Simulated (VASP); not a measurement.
# Ca7MgS8 (P1) in VASP: single point with PBEsol

Aim: the single point of Ca7MgS8 with PBEsol.

Everything below comes from runs of VASP 6.6.1. Logs are shortened: lines on timing, memory, paths and dates and some standing lists are left out, and cuts for length are marked.

## 1. The cell of the first run

The typed cell holds 64 atoms: a = 11.170 Å, b = 11.170 Å, c = 11.170 Å, α = 90.00°, β = 90.00°, γ = 90.00°.

## 2. Single point, PBEsol

File INCAR:

```
SYSTEM = Ca7MgS8
PREC = Accurate ; ENCUT = 500
EDIFF = 1E-6 ; ISMEAR = -1
SIGMA = 0.05 ; LREAL = Auto
LASPH = .True. ; NELM = 120
ALGO = Normal ; ISIF = 2
LWAVE = .False. ; LCHARG = .True.
GGA = PS ; LELF = .True.
LVHAR = .True. ; ISYM = -1
NBANDS = 278 ; GGA_COMPAT = .False.
```

File KPOINTS:

```
explicit points
1
Reciprocal
  0.25000000   0.25000000   0.25000000 1
```

File POSCAR:

```
Ca7MgS8
1.0
   11.1697085332      0.0000000000      0.0000000000
    0.0000000000     11.1697085332      0.0000000000
    0.0000000000      0.0000000000     11.1697085332
S Ca Mg
32 28 4
Direct
    0.2501310000      0.0007360000      0.9989510000
    0.2501190000      0.0002890000      0.5005160000
    0.2501970000      0.4999170000      0.9914030000
    0.2501840000      0.5002630000      0.5073800000
    0.7501670000      0.0002500000      0.9995850000
    0.7502100000      0.0002780000      0.4999510000
    0.7502140000      0.5002140000      0.9990860000
    0.7502650000      0.5001700000      0.5004090000
    0.0087370000      0.2502460000      0.9999050000
    0.0009460000      0.2501710000      0.4996060000
    0.0089640000      0.7501930000      0.0004830000
    0.0010060000      0.7502560000      0.4990800000
    0.4917560000      0.2502730000      0.0003980000
    0.4993600000      0.2501760000      0.4991090000
    0.4912910000      0.7501990000      0.0076560000
    0.4992670000      0.7502540000      0.4921010000
    0.0002070000      0.9995840000      0.2498810000
    0.0006750000      0.0000500000      0.7496130000
    0.0008740000      0.5009260000      0.2497120000
    0.0072610000      0.5003340000      0.7496060000
    0.5001500000      0.9927890000      0.2498860000
    0.4995810000      0.9995080000      0.7496990000
    0.4996770000      0.5076160000      0.2497350000
    0.4931420000      0.5008620000      0.7496960000
    0.2507750000      0.2510720000      0.2410620000
    0.2502870000      0.2581520000      0.7588290000
    0.2579820000      0.7496330000      0.2406390000
    0.2508030000      0.7423500000      0.7590740000
    0.7495320000      0.2503870000      0.2489360000
    0.7500300000      0.2508090000      0.7505540000
    0.7427180000      0.7501080000      0.2488810000
    0.7494550000      0.7495940000      0.7506150000
    0.0028020000      0.0001620000      0.9997570000
    0.0004310000      0.0001320000      0.4997560000
    0.0036320000      0.5002900000      0.9984910000
    0.0015700000      0.5003040000      0.5007420000
    0.4974270000      0.9991970000      0.0009080000
    0.4998770000      0.9990690000      0.4987320000
    0.4967560000      0.5012490000      0.9996600000
    0.4988660000      0.5013720000      0.4996870000
    0.2502090000      0.2516200000      0.5014030000
    0.2513390000      0.7489560000      0.4997720000
    0.7501190000      0.2502850000      0.9997620000
    0.7501090000      0.2502510000      0.4997490000
    0.7484970000      0.7501600000      0.0009310000
    0.7489290000      0.7501850000      0.4985520000
    0.2513680000      0.9992360000      0.2469820000
    0.2501800000      0.0001780000      0.7524430000
    0.2513860000      0.5012720000      0.2461250000
    0.7490370000      0.9990620000      0.2496240000
    0.7500960000      0.0001200000      0.7499040000
    0.7490530000      0.5014250000      0.2496160000
    0.7500940000      0.5002880000      0.7498610000
    0.0015890000      0.2503060000      0.2485540000
    0.0024460000      0.2513890000      0.7510290000
    0.0020500000      0.7502120000      0.2484650000
    0.0025350000      0.7490040000      0.7511320000
    0.4988550000      0.2503450000      0.2485970000
    0.4978760000      0.2514560000      0.7511020000
    0.4978270000      0.7490640000      0.7515200000
    0.2502560000      0.2524780000      0.9979050000
    0.2517240000      0.7479800000      0.9993540000
    0.2502590000      0.5004370000      0.7538690000
    0.4979250000      0.7502440000      0.2479510000
```

Potentials or basis: VASP PAW PBE potentials, release 64 (S, Ca_sv, Mg).

Launch:

```console
$ cat potpaw_PBE.64/S/POTCAR potpaw_PBE.64/Ca_sv/POTCAR potpaw_PBE.64/Mg/POTCAR > POTCAR
$ mpirun -np 1 vasp_std > vasp.out
```

OUTCAR:

```text
SYSTEM = Ca7MgS8
   PREC = Accurate
   ENCUT = 500
   EDIFF = 1E-6
   ISMEAR = -1
   LREAL = Auto
   LASPH = .True.
   NELM = 120
   ISIF = 2
   GGA = PS
   ISYM = -1

 ion  position               nearest neighbor table
   1  0.250  0.001  0.999-  48 2.75  37 2.76  33 2.76  47 2.77  61 2.81  62 2.82
   2  0.250  0.000  0.501-  34 2.79  38 2.79  41 2.81  42 2.81  48 2.81  47 2.83
   3  0.250  0.500  0.991-  63 2.65  35 2.76  39 2.76  61 2.76  62 2.77  49 2.85
   4  0.250  0.500  0.507-  63 2.75  36 2.78  41 2.78  40 2.78  42 2.78  49 2.92
   5  0.750  0.000  1.000-  51 2.79  43 2.79  50 2.79  45 2.79  33 2.82  37 2.82
   6  0.750  0.000  0.500-  51 2.79  44 2.79  46 2.79  34 2.79  50 2.80  38 2.80
[... 56 lines left out ...]
  63  0.250  0.500  0.754-   3 2.65  28 2.70  26 2.71  24 2.71  20 2.71   4 2.75
  64  0.498  0.750  0.248-  27 2.68  15 2.69  21 2.71  23 2.71  16 2.73  31 2.73

IMPORTANT INFORMATION: All symmetrisations will be switched off!
NOSYMM: (Re-)initialisation of all symmetry stuff for point group C_1.

----------------------------------------------------------------------------------------

                                     Primitive cell

  volume of cell :    1393.5595

  direct lattice vectors                    reciprocal lattice vectors
    11.169708533  0.000000000  0.000000000     0.089527851  0.000000000  0.000000000
     0.000000000 11.169708533  0.000000000     0.000000000  0.089527851  0.000000000
     0.000000000  0.000000000 11.169708533     0.000000000  0.000000000  0.089527851

  length of vectors
    11.169708533 11.169708533 11.169708533     0.089527851  0.089527851  0.089527851

  position of ions in fractional coordinates (direct lattice)
     0.250131000  0.000736000  0.998951000
     0.250119000  0.000289000  0.500516000
     0.250197000  0.499917000  0.991403000
     0.250184000  0.500263000  0.507380000
     0.750167000  0.000250000  0.999585000
     0.750210000  0.000278000  0.499951000
[... 56 lines left out ...]
     0.250259000  0.500437000  0.753869000
     0.497925000  0.750244000  0.247951000

  ion indices of the primitive-cell ions
   primitive index   ion index
                 1           1
                 2           2
                 3           3
                 4           4
                 5           5
                 6           6
[... 56 lines left out ...]
                63          63
                64          64

----------------------------------------------------------------------------------------

 KPOINTS: explicit points

Read explicit list of k-points.

 Found      1 k-points:

 Following reciprocal coordinates:
            Coordinates               Weight
  0.250000  0.250000  0.250000      1.000000
   k-points           NKPTS =      1   k-points in BZ     NKDIM =      1   number of bands    NBANDS=    278
   number of dos      NEDOS =    301   number of ions     NIONS =     64
   total plane-waves  NPLWV = 592704
   dimension x,y,z NGX =    84 NGY =   84 NGZ =   84
   dimension x,y,z NGXF=   168 NGYF=  168 NGZF=  168
   ions per type =              32  28   4
   NGX,Y,Z   is equivalent  to a cutoff of  12.50, 12.50, 12.50 a.u.
   NGXF,Y,Z  is equivalent  to a cutoff of  25.00, 25.00, 25.00 a.u.
 SYSTEM =  Ca7MgS8
   PREC   = accura    normal or accurate (medium, high low for compatibility)
   ISTART =      0    job   : 0-new  1-cont  2-samecut
   ICHARG =      2    charge: 1-file 2-atom 10-const
   ISPIN  =      1    spin polarized calculation?
   LNONCOLLINEAR =      F non collinear calculations
   LSORBIT =      F    spin-orbit coupling
   LASPH  =      T    aspherical Exc in radial PAW
   ENCUT  =  500.0 eV  36.75 Ry    6.06 a.u.  20.36 20.36 20.36*2*pi/ulx,y,z
   NELM   =    120;   NELMIN=  2; NELMDL= -5     # of ELM steps
   EDIFF  = 0.1E-05   stopping-criterion for ELM
   LREAL  =      T    real-space projection
   EDIFFG = 0.1E-04   stopping-criterion for IOM
   NSW    =      0    number of steps for IOM
   IBRION =     -1    ionic relax: 0-MD 1-quasi-New 2-CG
   NFREE  =      0    steps in history (QN), initial steepest desc. (CG)
   ISIF   =      2    stress and relaxation
   ISYM   =     -1    0-nonsym 1-usesym 2-fastsym
   POTIM  = 0.5000    time-step for ionic-motion
   TEBEG  =    0.0;   TEEND  =   0.0 temperature during run
   PSTRESS=    0.0 pullay stress
   NELECT =     480.0000    total number of electrons
   NUPDOWN=      -1.0000    fix difference up-down
   EMIN   =  10.00;   EMAX   =-10.00  energy-range for DOS
   EFERMI =   0.00;   METHOD = LEGACY
   ISMEAR =    -1;   SIGMA  =   0.05  broadening in eV -4-tet -1-fermi 0-gaus
   EFERMI_NEDOS =   21; number of points for ismear=-14 and -15
   IALGO  =     38    algorithm
   IMIX   =      4    mixing-type and parameters
     AMIX     =   0.40;   BMIX     =  1.00
     AMIX_MAG =   1.60;   BMIX_MAG =  1.00
  volume/ion in A,a.u.               =      21.77       146.94
  Fermi-wavevector in a.u.,A,eV,Ry     =   1.147572  2.168597 17.917815  1.316922
  Thomas-Fermi vector in A             =   2.284252
   LORBIT       =      0    0 simple, 1 ext, 2 COOP (PROOUT), +10 PAW based schemes
   GGA     = PS    functional components
   LHFCALC =     F    Hartree Fock is set to
   AEXX    =    0.0000 exact exchange contribution
   IVDW    =     0    specifies the selected vdW correction
   LEPSILON=     F    determine dielectric tensor
   LRPA    =     F    only Hartree local field effects (RPA)
 non-spin polarized calculation
  energy-cutoff  :      500.00
  volume of cell :     1393.56
 maximum number of plane-waves:     35433
 NGX is ok and might be reduce to    84
   NGX = 41   NGY = 41   NGZ = 41

 number of electron     479.9999978 magnetization

 Free energy of the ion-electron system (eV)
  ---------------------------------------------------
  ext. energy  EPLUGINS =         0.00000000
  ---------------------------------------------------
  free energy    TOTEN  =      -340.86020958 eV

  energy without entropy =     -340.86020958  energy(sigma->0) =     -340.86020958

 E-fermi :   4.1053     XC(G=0):  -9.6660

 val. band max:        2.7354957946   @ k =   0.2500   0.2500   0.2500
 cond. band min:       5.6601951882   @ k =   0.2500   0.2500   0.2500
 fundamental gap:      2.9246993936
 Fermi energy:         4.1052775793

 k-point     1 :       0.2500    0.2500    0.2500
  band No.  band energies     occupation
      1     -36.0135      2.00000
      2     -36.0126      2.00000
      3     -36.0124      2.00000
      4     -36.0112      2.00000
      5     -35.9623      2.00000
      6     -35.9616      2.00000
[... 244 lines left out ...]
    251       6.8971      0.00000
    252       6.9241      0.00000
 [bands above 252 left out]

------------------------ aborting loop because EDIFF is reached ----------------------------------------

  FORCE on cell =-STRESS in cart. coord.  units (eV):
  Direction    XX          YY          ZZ          XY          YZ          ZX
  --------------------------------------------------------------------------------------
  -------------------------------------------------------------------------------------
  Total        0.7358591      2.1837208      0.4624789     -1.1656054     -1.1251769     -1.1780568
  in kB        0.8460183      2.5106268      0.5317126     -1.3400982     -1.2936174     -1.3544136
  external PRESSURE =       1.2961192 kB  Pullay stress =       0.0000000 kB

 VOLUME and BASIS-vectors are now :
 -----------------------------------------------------------------------------
  energy-cutoff  :      500.00
  volume of cell :     1393.56
      direct lattice vectors                 reciprocal lattice vectors
    11.169708533  0.000000000  0.000000000     0.089527851  0.000000000  0.000000000
     0.000000000 11.169708533  0.000000000     0.000000000  0.089527851  0.000000000
     0.000000000  0.000000000 11.169708533     0.000000000  0.000000000  0.089527851

 POSITION                                       TOTAL-FORCE (eV/Angst)
 -----------------------------------------------------------------------------------
      2.79389      0.00822     11.15799        -0.000240      0.000506      0.006946
      2.79376      0.00323      5.59062        -0.000257     -0.002748     -0.006041
      2.79463      5.58393     11.07368        -0.001396     -0.001889     -0.028231
      2.79448      5.58779      5.66729         0.000201      0.002333      0.016895
      8.37915      0.00279     11.16507        -0.000520     -0.002346      0.003956
      8.37963      0.00311      5.58431        -0.002116     -0.002007      0.001312
[... 56 lines left out ...]
      2.79532      5.58974      8.42050         0.001501     -0.000494     -0.002650
      5.56168      8.38001      2.76954        -0.000556     -0.002894     -0.006686
 -----------------------------------------------------------------------------------
    total drift:                               -0.014813     -0.011992      0.009570

  FREE ENERGIE OF THE ION-ELECTRON SYSTEM (eV)
  ---------------------------------------------------
  free  energy   TOTEN  =      -340.8602095792 eV

  energy  without entropy=     -340.8602095792  energy(sigma->0) =     -340.86020958
```

It took 31 min on 1 thread of AMD EPYC 7R43 (Zen 3), shared host; peak memory 1.2 GiB.

What came out:

| Property | Result |
| --- | --- |
| Free energy | -340.8602 eV |
| Pressure | 0.1 GPa |
| Largest force | 0.028 eV/Å |
| Band gap on the k mesh | 2.92 eV |

Forces in eV/Å, atoms in the order of the input:
```
S    0.000  0.001  0.007
S    0.000 -0.003 -0.006
S   -0.001 -0.002 -0.028
S    0.000  0.002  0.017
S   -0.001 -0.002  0.004
S   -0.002 -0.002  0.001
S    0.000 -0.002  0.010
S   -0.003 -0.001 -0.005
S    0.022 -0.003  0.001
S   -0.009 -0.001  0.003
S    0.023 -0.001 -0.001
S   -0.006  0.000  0.005
S   -0.022  0.001  0.000
S    0.006 -0.002  0.007
S   -0.020  0.000  0.019
S    0.001  0.000 -0.020
S   -0.002  0.005  0.001
S   -0.008  0.000  0.005
S   -0.006 -0.005  0.002
S    0.013  0.002 -0.004
S    0.004 -0.013  0.000
S    0.005  0.006  0.003
S    0.000  0.018  0.000
S   -0.013  0.001 -0.005
S   -0.004  0.001 -0.024
S   -0.002  0.019  0.019
S    0.017  0.002 -0.020
S   -0.004 -0.020  0.020
S    0.003 -0.003  0.009
S    0.000 -0.009 -0.006
S   -0.016  0.001  0.000
S    0.007  0.006 -0.007
Ca   0.000  0.001 -0.001
Ca   0.000  0.000  0.000
Ca  -0.001  0.001  0.000
Ca  -0.001  0.000  0.000
Ca   0.002  0.001  0.000
Ca   0.001  0.000 -0.001
Ca   0.002 -0.002 -0.001
Ca   0.001  0.000  0.000
Ca   0.000 -0.003 -0.003
Ca  -0.002  0.003 -0.001
Ca   0.000  0.000  0.000
Ca   0.001  0.002  0.000
Ca   0.002  0.001 -0.001
Ca   0.001 -0.001  0.001
Ca  -0.001  0.001  0.003
Ca   0.000  0.001 -0.004
Ca   0.001  0.000  0.002
Ca   0.001  0.000  0.000
Ca   0.000  0.000  0.000
Ca   0.001  0.000  0.000
Ca   0.001  0.000 -0.001
Ca   0.000  0.000 -0.001
Ca   0.001  0.001  0.000
Ca  -0.001  0.000  0.001
Ca  -0.001  0.001 -0.002
Ca   0.001  0.000  0.000
Ca   0.001  0.000  0.000
Ca   0.003  0.000  0.000
Mg   0.001 -0.002  0.006
Mg   0.003  0.000  0.009
Mg   0.002  0.000 -0.003
Mg  -0.001 -0.003 -0.007
```

Levels at points of the mesh, in eV from the valence-band top:
| k point | band 236 | band 237 | band 238 | band 239 | band 240 | band 241 | band 242 | band 243 | band 244 | band 245 |
| --- | --- | --- | --- | --- | --- | --- | --- | --- | --- | --- |
| (0.25, 0.25, 0.25) | -0.31 | -0.30 | -0.30 | 0.00 | 0.00 | 2.92 | 2.94 | 2.95 | 3.32 | 3.33 |

Caveat: the PAW data sets were made with another functional, which shifts forces and pressure a little; a shifted mesh leaves out Γ, where band edges can lie.
